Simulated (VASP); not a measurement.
# InSe: gap against volume and shear, part 2 of 5

How do the gap and the pressure of InSe answer to a change of volume or shape? All runs use r2SCAN. Left out of this account: 1 further run (self-consistent run: a reference on another mesh). The start is a computed cell from the Materials Project.

VASP 6.6.1; r2SCAN; plane waves and PAW (In_d, Se).

Still holding for the runs below: Spin-orbit coupling is off here; with elements this heavy it splits and shifts levels by tenths of an eV or more.

So far, least gap on mesh and path (eV): step 2 (bands, cell as listed) 0.943.

### Step 3. Bands, volume times 1.04

The cell is expanded evenly, with fractional positions held.

Input file INCAR:

```
SYSTEM = InSe
PREC = Accurate
ENCUT = 400
EDIFF = 1E-06
NELM = 100
ISMEAR = -1
SIGMA = 0.05
LREAL = .FALSE.
ALGO = Normal
METAGGA = R2SCAN
LASPH = .TRUE.
NBANDS = 59
LORBIT = 11
LWAVE = .FALSE.
LCHARG = .FALSE.
KPAR = 8
```

Input file POSCAR:

```
InSe
1.0
    4.0949209795      0.0000000000      0.0000000000
   -2.0474604897      3.5463055948      0.0000000000
    0.0000000000      0.0000000000     17.6577913247
In Se
4 4
Direct
    0.3333333300      0.6666666700      0.3303039600
    0.6666666700      0.3333333300      0.8303039600
    0.6666666700      0.3333333300      0.6696960400
    0.3333333300      0.6666666700      0.1696960400
    0.3333333300      0.6666666700      0.5973247600
    0.6666666700      0.3333333300      0.0973247600
    0.6666666700      0.3333333300      0.4026752400
    0.3333333300      0.6666666700      0.9026752400
```

Input file KPOINTS:

```
Automatic mesh
0
Gamma
7 7 2
0 0 0
```

Input file KPOINTS_OPT:

```
Line mode
12
Line-mode
Reciprocal
  0.00000000   0.00000000   0.00000000 GAMMA
  0.50000000   0.00000000   0.00000000 M

  0.50000000   0.00000000   0.00000000 M
  0.33333333   0.33333333   0.00000000 K

  0.33333333   0.33333333   0.00000000 K
  0.00000000   0.00000000   0.00000000 GAMMA

  0.00000000   0.00000000   0.00000000 GAMMA
  0.00000000   0.00000000   0.50000000 A

  0.00000000   0.00000000   0.50000000 A
  0.50000000   0.00000000   0.50000000 L

  0.50000000   0.00000000   0.50000000 L
  0.33333333   0.33333333   0.50000000 H

  0.33333333   0.33333333   0.50000000 H
  0.00000000   0.00000000   0.50000000 A

  0.50000000   0.00000000   0.50000000 L
  0.50000000   0.00000000   0.00000000 M

  0.33333333   0.33333333   0.00000000 K
  0.33333333   0.33333333   0.50000000 H
```

Potentials, in the order of the species: In_d and Se (PBE family, release 64).

Launch:

```
$ mpirun -np 8 vasp_std
```

The log of the run:

```text
[banner, memory and clock lines left out]
running    8 mpi-ranks, on    1 nodes
 distrk:  each k-point on    1 cores,    8 groups
 distr:  one band on    1 cores,    1 groups

 POSCAR found type information on POSCAR InSe
 POSCAR found :  2 types and       8 ions
 [... a notice as in an earlier step ...]

 [... a notice as in an earlier step ...]

 LDA part: xc-table for (None), standard interpolation
 POSCAR, INCAR and KPOINTS ok, starting setup
 FFT: planning ... GRIDC
 FFT: planning ... GRID_SOFT
 FFT: planning ... GRID
 WAVECAR not read
 entering main loop
       N       E                     dE             d eps       ncg     rms          rms(c)
DAV:   1     0.583761675356E+03    0.58376E+03   -0.28681E+04  1912   0.119E+03
DAV:   2    -0.570144916748E+02   -0.64078E+03   -0.60766E+03  1896   0.344E+02
DAV:   3    -0.160584308107E+03   -0.10357E+03   -0.99777E+02  2220   0.154E+02
DAV:   4    -0.167432461637E+03   -0.68482E+01   -0.67801E+01  2336   0.406E+01
DAV:   5    -0.167703021735E+03   -0.27056E+00   -0.27043E+00  2640   0.783E+00    0.117E+01
DAV:   6    -0.152790874013E+03    0.14912E+02   -0.58761E+00  2514   0.325E+01    0.660E+00
DAV:   7    -0.152871429566E+03   -0.80556E-01   -0.15124E+00  2288   0.516E+00    0.302E+00
DAV:   8    -0.152901387822E+03   -0.29958E-01   -0.74760E-02  2581   0.193E+00    0.810E-01
DAV:   9    -0.152900680311E+03    0.70751E-03   -0.20437E-02  2440   0.832E-01    0.386E-01
DAV:  10    -0.152901501136E+03   -0.82083E-03   -0.22664E-03  2533   0.254E-01    0.411E-01
DAV:  11    -0.152901789747E+03   -0.28861E-03   -0.25662E-04  2632   0.709E-02    0.287E-01
DAV:  12    -0.152901796308E+03   -0.65605E-05   -0.34858E-04  1980   0.129E-01    0.193E-01
DAV:  13    -0.152901797268E+03   -0.96041E-06   -0.44744E-05  2752   0.312E-02    0.979E-02
DAV:  14    -0.152901797512E+03   -0.24412E-06   -0.19627E-06  1682   0.812E-03
   1 F= -.15290180E+03 E0= -.15290179E+03  d E =-.605031E-05
 Start KPOINTS_OPT (optional k-point list driver)
k-point batch [1-16\108]
       N       E                     dE             ncg
DAV:   1     0.319870699896E+04   -0.15678E+05     1920
DAV:   2    -0.707927037870E+04   -0.10278E+05     1912
DAV:   3    -0.877361340818E+04   -0.16943E+04     2203
DAV:   4    -0.888201148229E+04   -0.10840E+03     2256
DAV:   5    -0.888607841126E+04   -0.40669E+01     2688
DAV:   6    -0.888623216592E+04   -0.15375E+00     3096
DAV:   7    -0.888623545364E+04   -0.32877E-02     2960
DAV:   8    -0.888623555365E+04   -0.10002E-03     2968
DAV:   9    -0.888623555833E+04   -0.46777E-05     1992
DAV:  10    -0.888623555869E+04   -0.35765E-06     1384
[...]
k-point batch [97-108\108]
       N       E                     dE             ncg
DAV:   1     0.989758733893E+04   -0.23939E+05     1456
DAV:   2     0.228784039207E+04   -0.76097E+04     1416
DAV:   3     0.109728359598E+04   -0.11906E+04     1634
DAV:   4     0.102509637832E+04   -0.72187E+02     1816
DAV:   5     0.102218447433E+04   -0.29119E+01     1984
DAV:   6     0.102203381224E+04   -0.15066E+00     2480
DAV:   7     0.102203245631E+04   -0.13559E-02     2200
DAV:   8     0.102203240950E+04   -0.46813E-04     2272
DAV:   9     0.102203240711E+04   -0.23867E-05     1472
DAV:  10     0.102203240688E+04   -0.22861E-06     1144
```

The job ended after 6.4 min (8 MPI ranks of Intel Xeon Platinum 8488C (Sapphire Rapids), shared host; peak memory 4 GiB).

OUTCAR, selected parts (step 3):

```text
  LATTYP: Found a hexagonal cell.
 ALAT       =     4.0949209795
 C/A-ratio  =     4.3121201638

 Found     16 irreducible k-points:

   ENCUT  =  400.0 eV  29.40 Ry    5.42 a.u.   6.68  6.68 28.80*2*pi/ulx,y,z

   NELECT =      76.0000    total number of electrons

 E-fermi :   3.3045

 k-point     1 :       0.0000    0.0000    0.0000
  band No.  band energies     occupation
    ...
     34       1.7288      2.00000
     35       1.7552      2.00000
     36       1.8028      2.00000
     37       1.8028      2.00000
     38       2.8827      1.99957
     39       3.7089      0.00061
     40       4.6682      0.00000
     41       5.4175      0.00000
     42       5.4302      0.00000
     43       7.5052      0.00000
    ...

 k-point     2 :       0.1429    0.0000    0.0000
  band No.  band energies     occupation
    ...
     34       1.4946      2.00000
     35       1.5153      2.00000
     36       1.6156      2.00000
     37       2.0385      2.00000
     38       2.7489      1.99997
     39       4.6355      0.00000
     40       5.1493      0.00000
     41       6.0254      0.00000
     42       6.1612      0.00000
     43       6.7949      0.00000
    ...

  Total       -2.8938903     -2.8938903     -2.7013514     -0.0000000      0.0000000      0.0000000
  in kB      -18.0815055    -18.0815055    -16.8784903     -0.0000000      0.0000000      0.0000000
  external PRESSURE =     -17.6805005 kB  Pullay stress =       0.0000000 kB

  energy-cutoff  :      400.00
  volume of cell :      256.42
      direct lattice vectors                 reciprocal lattice vectors
     4.094920980  0.000000000  0.000000000     0.244204957  0.140991797  0.000000000
    -2.047460490  3.546305595  0.000000000     0.000000000  0.281983595  0.000000000
     0.000000000  0.000000000 17.657791325     0.000000000  0.000000000  0.056632224

 POSITION                                       TOTAL-FORCE (eV/Angst)
 -----------------------------------------------------------------------------------
     -0.00000      2.36420      5.83244        -0.000000     -0.000000      0.122953
      2.04746      1.18210     14.66133         0.000000      0.000000      0.122953
      2.04746      1.18210     11.82535        -0.000000      0.000000     -0.122953
     -0.00000      2.36420      2.99646        -0.000000     -0.000000     -0.122953
     -0.00000      2.36420     10.54744        -0.000000      0.000000      0.282329
      2.04746      1.18210      1.71854         0.000000     -0.000000      0.282329
      2.04746      1.18210      7.11036         0.000000     -0.000000     -0.282329
     -0.00000      2.36420     15.93925         0.000000      0.000000     -0.282329
 -----------------------------------------------------------------------------------
    total drift:                               -0.000021      0.000012     -0.000007

  FREE ENERGIE OF THE ION-ELECTRON SYSTEM (eV)
  ---------------------------------------------------
  free  energy   TOTEN  =      -152.9017975124 eV

  energy  without entropy=     -152.9017914620  energy(sigma->0) =     -152.90179449

 total charge
# of ion       s       p       d       tot
------------------------------------------
    1        0.848   0.654   9.879  11.381
    2        0.848   0.654   9.879  11.381
    3        0.848   0.654   9.879  11.381
    4        0.848   0.654   9.879  11.381
    5        1.467   2.366   0.020   3.853
    6        1.467   2.366   0.020   3.853
    7        1.467   2.366   0.020   3.853
    8        1.467   2.366   0.020   3.853
--------------------------------------------------
tot          9.258  12.081  39.597  60.936

[... 5 parts as in an earlier step ...]

[... 6 further parts left out ...]
```

This step gave:

| Property | Result |
| --- | --- |
| free energy (TOTEN) | -152.9018 eV |
| Fermi energy | 3.304 eV |
| pressure | -1.768 GPa |
| least gap on mesh and path | 0.8262 eV |
| least direct gap on mesh and path | 0.8262 eV |

The electronic bands at the labelled points (eV, zero at the valence-band top; v1 is the highest filled band, c1 the lowest empty one):

| point | v4 | v3 | v2 | v1 | c1 | c2 | c3 | c4 |
| --- | --- | --- | --- | --- | --- | --- | --- | --- |
| Γ | -1.13 | -1.08 | -1.08 | 0.00 | 0.83 | 1.79 | 2.53 | 2.55 |
| 0.55 of the way | -1.76 | -1.61 | -0.80 | -0.61 | 2.28 | 2.28 | 2.35 | 2.70 |
| M | -1.96 | -1.96 | -1.70 | -1.29 | 1.65 | 1.74 | 2.20 | 2.21 |
| 0.45 of the way | -2.15 | -1.82 | -1.71 | -1.31 | 2.14 | 2.21 | 2.37 | 2.63 |
| K | -1.91 | -1.91 | -1.60 | -1.60 | 2.07 | 2.43 | 2.73 | 2.73 |
| 0.45 of the way | -2.13 | -1.80 | -0.79 | -0.77 | 2.51 | 2.73 | 2.78 | 3.02 |
| Γ | -1.13 | -1.08 | -1.08 | 0.00 | 0.83 | 1.79 | 2.53 | 2.55 |
| 0.45 of the way | -1.09 | -1.09 | -1.01 | -0.20 | 1.01 | 1.70 | 2.54 | 2.55 |
| A | -1.10 | -1.10 | -0.64 | -0.64 | 1.40 | 1.40 | 2.55 | 2.55 |
| 0.55 of the way | -1.66 | -1.66 | -0.68 | -0.68 | 2.25 | 2.25 | 2.53 | 2.53 |
| L | -2.01 | -2.01 | -1.50 | -1.50 | 1.89 | 1.89 | 1.98 | 1.98 |
| 0.55 of the way | -1.95 | -1.95 | -1.49 | -1.49 | 2.31 | 2.31 | 2.50 | 2.50 |
| H | -2.05 | -2.05 | -1.51 | -1.51 | 2.23 | 2.23 | 2.67 | 2.67 |
| 0.55 of the way | -1.87 | -1.87 | -0.61 | -0.61 | 2.52 | 2.52 | 3.10 | 3.10 |
| A | -1.10 | -1.10 | -0.64 | -0.64 | 1.40 | 1.40 | 2.55 | 2.55 |
| jump to L | -2.01 | -2.01 | -1.50 | -1.50 | 1.89 | 1.89 | 1.98 | 1.98 |
| 0.45 of the way | -2.01 | -1.97 | -1.64 | -1.37 | 1.73 | 1.83 | 2.08 | 2.14 |
| M | -1.96 | -1.96 | -1.70 | -1.29 | 1.65 | 1.74 | 2.20 | 2.21 |
| jump to K | -1.91 | -1.91 | -1.60 | -1.60 | 2.07 | 2.43 | 2.73 | 2.73 |
| 0.55 of the way | -1.99 | -1.99 | -1.54 | -1.54 | 2.12 | 2.35 | 2.70 | 2.70 |
| H | -2.05 | -2.05 | -1.51 | -1.51 | 2.23 | 2.23 | 2.67 | 2.67 |

Of the projections kept (In, Se), the largest for each band there; the rest of the weight can lie on other orbitals:

| point | v4 | v3 | v2 | v1 | c1 | c2 | c3 | c4 |
| --- | --- | --- | --- | --- | --- | --- | --- | --- |
| Γ | Se 0.73 | Se 0.87 | Se 0.87 | Se 0.76 | In 0.52 | Se 0.59 | In 0.73 | In 0.70 |
| M | Se 0.82 | Se 0.80 | Se 0.51 | Se 0.53 | In 0.66 | In 0.52 | In 0.59 | Se 0.51 |
| K | Se 0.86 | Se 0.86 | In 0.60 | In 0.60 | In 0.57 | In 0.50 | In 0.61 | In 0.61 |
| Γ | Se 0.73 | Se 0.87 | Se 0.87 | Se 0.76 | In 0.52 | Se 0.59 | In 0.73 | In 0.70 |
| A | Se 0.87 | Se 0.87 | Se 0.71 | Se 0.71 | Se 0.56 | Se 0.56 | In 0.71 | In 0.71 |
| L | Se 0.79 | Se 0.79 | Se 0.51 | Se 0.51 | In 0.61 | In 0.61 | In 0.54 | In 0.54 |

Force by atom:

| atom | x (eV/Å) | y (eV/Å) | z (eV/Å) | size |
| --- | --- | --- | --- | --- |
| In1 | 0.000 | 0.000 | 0.123 | 0.123 |
| In2 | 0.000 | 0.000 | 0.123 | 0.123 |
| In3 | 0.000 | 0.000 | -0.123 | 0.123 |
| In4 | 0.000 | 0.000 | -0.123 | 0.123 |
| Se5 | 0.000 | 0.000 | 0.282 | 0.282 |
| Se6 | 0.000 | 0.000 | 0.282 | 0.282 |
| Se7 | 0.000 | 0.000 | -0.282 | 0.282 |
| Se8 | 0.000 | 0.000 | -0.282 | 0.282 |

The gap is 0.83 eV, direct at Γ. That is -0.12 eV from the cell as listed. The pressure is -1.77 GPa.

[end of part 2 of 5]

[Lines on the potential files, build, host, timing and source positions are cut from VASP's logs without a mark.]

[Logs are printed without paths, hosts, clocks, repeated set-up lines and the standing remarks that a program may print on its own settings, such as how far it seeks lower states.]

[Hosts, paths, dates, database ids (printed as entryN), source tags and the programs' standing remarks are cut or masked in the printed files.]

[A measured line is paired with the nearest computed mode of its activity, which favours agreement.]

[In band tables of VASP the shares of atoms and orbitals are scaled to a sum of 1 inside the atoms' spheres.]
